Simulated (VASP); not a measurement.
# SiNi3 (Pm-3m) in VASP: a series of runs, part 2 of 2

VASP 6.6.1. The steps go on from the part before.

## Step 4: Single point, PBE, collinear spin, ferromagnetic start

The input, INCAR:

```
SYSTEM = SiNi3
  ALGO = Normal
  EDIFF = 1E-6
  ENCUT = 600
  GGA = PE
  GGA_COMPAT = .FALSE.
  ISIF = 2
  ISMEAR = -1
  ISPIN = 2
  LASPH = .TRUE.
  LCHARG = .FALSE.
  LMAXMIX = 4
  LORBIT = 11
  LREAL = .FALSE.
  LWAVE = .FALSE.
  MAGMOM = 0.47 0.47 1.08 1.08 1.08 1.08 1.08 1.08
  NBANDS = 48
  NELM = 200
  PREC = Accurate
  SIGMA = 0.1
```

The input, KPOINTS:

```
k-points
0
G
  1 1 1
  0 0 0
```

The input, POSCAR:

```
SiNi3
1.0
    3.5100000000      0.0000000000      3.5100000000
    0.0000000000      3.5100000000      3.5100000000
   -3.5100000000     -3.5100000000      0.0000000000
Si Ni
2 6
Direct
    0.0000000000      0.0000000000      0.0000000000
    0.5000000000      0.5000000000      0.5000000000
    0.5000000000      0.0000000000      0.5000000000
    0.0000000000      0.5000000000      0.0000000000
    0.0000000000      0.5000000000      0.5000000000
    0.5000000000      0.0000000000      0.0000000000
    0.0000000000      0.0000000000      0.5000000000
    0.5000000000      0.5000000000      0.0000000000
```

Potentials or basis: VASP PAW PBE potentials, release 64 (Si, Ni).

The run is started by

```
cat potpaw_PBE.64/Si/POTCAR potpaw_PBE.64/Ni/POTCAR > POTCAR
mpirun -np 1 vasp_gam > vasp.out
```

OUTCAR:

```text
SYSTEM = SiNi3
   EDIFF = 1E-6
   ENCUT = 600
   GGA = PE
   ISIF = 2
   ISMEAR = -1
   ISPIN = 2
   LASPH = .TRUE.
   LORBIT = 11
   LREAL = .FALSE.
   NELM = 200
   PREC = Accurate

 ion  position               nearest neighbor table
   1  0.000  0.000  0.000-   3 2.48   4 2.48   5 2.48   6 2.48   7 2.48   7 2.48   4 2.48   8 2.48
                             5 2.48   6 2.48   8 2.48   3 2.48
   2  0.500  0.500  0.500-   3 2.48   4 2.48   5 2.48   6 2.48   8 2.48   8 2.48   3 2.48   7 2.48
                             6 2.48   5 2.48   7 2.48   4 2.48
   3  0.500  0.000  0.500-   1 2.48   2 2.48   6 2.48   7 2.48   8 2.48   6 2.48   2 2.48   5 2.48
                             8 2.48   5 2.48   7 2.48   1 2.48
   4  0.000  0.500  0.000-   1 2.48   2 2.48   5 2.48   7 2.48   8 2.48   5 2.48   1 2.48   6 2.48
                             7 2.48   6 2.48   8 2.48   2 2.48
   5  0.000  0.500  0.500-   1 2.48   2 2.48   4 2.48   7 2.48   8 2.48   4 2.48   3 2.48   7 2.48
                             1 2.48   2 2.48   3 2.48   8 2.48
   6  0.500  0.000  0.000-   1 2.48   2 2.48   3 2.48   7 2.48   8 2.48   3 2.48   4 2.48   8 2.48
                             2 2.48   1 2.48   4 2.48   7 2.48
   7  0.000  0.000  0.500-   1 2.48   3 2.48   4 2.48   5 2.48   6 2.48   1 2.48   2 2.48   5 2.48
                             4 2.48   2 2.48   3 2.48   6 2.48
   8  0.500  0.500  0.000-   2 2.48   3 2.48   4 2.48   5 2.48   6 2.48   2 2.48   1 2.48   6 2.48
                             3 2.48   1 2.48   4 2.48   5 2.48

  LATTYP: Found a face centered cubic cell.
 ALAT       =     7.0200000000

  Lattice vectors:

 A1 = (  -3.5100000000,   0.0000000000,  -3.5100000000)
 A2 = (   0.0000000000,  -3.5100000000,  -3.5100000000)
 A3 = (  -3.5100000000,  -3.5100000000,   0.0000000000)

Analysis of symmetry for initial positions (statically):
=====================================================================
 Subroutine PRICEL returns following result:

  LATTYP: Found a simple cubic cell.
 ALAT       =     3.5100000000
[... 12 lines left out ...]
 Subroutine GETGRP returns: Found 48 space group operations
[... 241 lines left out ...]
  band No.  band energies     occupation
      1      -1.4408      1.00000
      2       2.3829      1.00000
      3       5.0572      1.00000
      4       6.0092      1.00000
      5       6.0092      1.00000
      6       6.0092      1.00000
[... 38 lines left out ...]
     45      16.7663      0.00000
     46      20.7968      0.00000
 [bands above 46 left out]

------------------------ aborting loop because EDIFF is reached ----------------------------------------

  FORCE on cell =-STRESS in cart. coord.  units (eV):
  Direction    XX          YY          ZZ          XY          YZ          ZX
  --------------------------------------------------------------------------------------
  -------------------------------------------------------------------------------------
  Total        7.5132689      7.5132689      7.5132689     -0.0000000      0.0000000     -0.0000000
  in kB      139.1836333    139.1836333    139.1836333     -0.0000000      0.0000000     -0.0000000
  external PRESSURE =     139.1836333 kB  Pullay stress =       0.0000000 kB

 VOLUME and BASIS-vectors are now :
 -----------------------------------------------------------------------------
  energy-cutoff  :      600.00
  volume of cell :       86.49
      direct lattice vectors                 reciprocal lattice vectors
     3.510000000  0.000000000  3.510000000     0.142450142 -0.142450142  0.142450142
     0.000000000  3.510000000  3.510000000    -0.142450142  0.142450142  0.142450142
    -3.510000000 -3.510000000  0.000000000    -0.142450142 -0.142450142  0.142450142

 POSITION                                       TOTAL-FORCE (eV/Angst)
 -----------------------------------------------------------------------------------
      0.00000      0.00000      0.00000        -0.000000      0.000000     -0.000000
      0.00000      0.00000      3.51000         0.000000     -0.000000     -0.000000
      0.00000     -1.75500      1.75500        -0.000000     -0.000000      0.000000
      0.00000      1.75500      1.75500        -0.000000      0.000000      0.000000
     -1.75500      0.00000      1.75500         0.000000     -0.000000     -0.000000
      1.75500      0.00000      1.75500         0.000000      0.000000     -0.000000
     -1.75500     -1.75500      0.00000        -0.000000      0.000000      0.000000
      1.75500      1.75500      3.51000         0.000000      0.000000      0.000000
 -----------------------------------------------------------------------------------
    total drift:                                0.000000      0.000000      0.000000

  FREE ENERGIE OF THE ION-ELECTRON SYSTEM (eV)
  ---------------------------------------------------
  free  energy   TOTEN  =       -35.1627210561 eV

  energy  without entropy=      -34.6992983909  energy(sigma->0) =      -34.93100972

 total charge

# of ion       s       p       d       tot
------------------------------------------
    1        0.564   1.023   0.000   1.587
    2        0.564   1.023   0.000   1.587
    3        0.386   0.743   8.242   9.370
    4        0.386   0.743   8.242   9.370
    5        0.386   0.743   8.242   9.370
    6        0.386   0.743   8.242   9.370
    7        0.386   0.743   8.242   9.370
    8        0.386   0.743   8.242   9.370
--------------------------------------------------
tot          3.443   6.503  49.451  59.396

 magnetization (x)

# of ion       s       p       d       tot
------------------------------------------
    1       -0.036  -0.377   0.000  -0.414
    2       -0.036  -0.377   0.000  -0.414
    3       -0.033  -0.212   0.878   0.634
    4       -0.033  -0.212   0.878   0.634
    5       -0.033  -0.212   0.878   0.634
    6       -0.033  -0.212   0.878   0.634
    7       -0.033  -0.212   0.878   0.634
    8       -0.033  -0.212   0.878   0.634
--------------------------------------------------
tot         -0.268  -2.025   5.270   2.977
```

OSZICAR:

```text
N       E                     dE             d eps       ncg     rms          rms(c)
DAV:   1     0.595431360346E+03    0.59543E+03   -0.30127E+04   200   0.245E+03
DAV:   2     0.486886798575E+02   -0.54674E+03   -0.50205E+03   192   0.454E+02
[... 18 lines left out ...]
DAV:  21    -0.351627354951E+02   -0.58031E-03   -0.82604E-04   216   0.163E-01    0.127E-01
DAV:  22    -0.351627123469E+02    0.23148E-04   -0.10834E-04   200   0.582E-02    0.121E-01
DAV:  23    -0.351627085014E+02    0.38455E-05   -0.86353E-05   200   0.512E-02    0.600E-02
DAV:  24    -0.351627233421E+02   -0.14841E-04   -0.25595E-05   216   0.276E-02    0.333E-02
DAV:  25    -0.351627210910E+02    0.22510E-05   -0.79563E-06   208   0.192E-02    0.347E-03
DAV:  26    -0.351627210561E+02    0.34982E-07   -0.55062E-07   112   0.504E-03
   1 F= -.35162721E+02 E0= -.34931010E+02  d E =-.463423E+00  mag=     1.5549
```

Wall time 47 s (1 thread of Intel Xeon 8481C, shared host); peak memory 0.27 GiB.

Results:

| Quantity | Value |
| --- | --- |
| Free energy | -35.1627 eV |
| Pressure | 13.9 GPa |
| Net moment | 1.55 μB per cell |
| Site moments | Si -0.41; Ni +0.63 μB |
| Valence electrons inside the program's atomic spheres | Si 1.59; Ni 9.37 |

Levels at points of the mesh, in eV from the Fermi level:
Spin up:
| k point | band 31 | band 32 | band 33 | band 34 | band 35 | band 36 | band 37 | band 38 | band 39 | band 40 |
| --- | --- | --- | --- | --- | --- | --- | --- | --- | --- | --- |
| (0.00, 0.00, 0.00) | -1.15 | -1.15 | -1.15 | -1.08 | -0.07 | 0.32 | 0.32 | 0.32 | 1.35 | 3.87 |
Spin down:
```csv
k point,band 29,band 30,band 31,band 32,band 33,band 34,band 35,band 36
"(0.00, 0.00, 0.00)",-0.64,-0.64,-0.64,-0.07,0.02,0.02,0.02,0.26
```

Caveat: the k points lie up to 1.55 Å⁻¹ apart, too coarse for converged energies, forces and pressures.
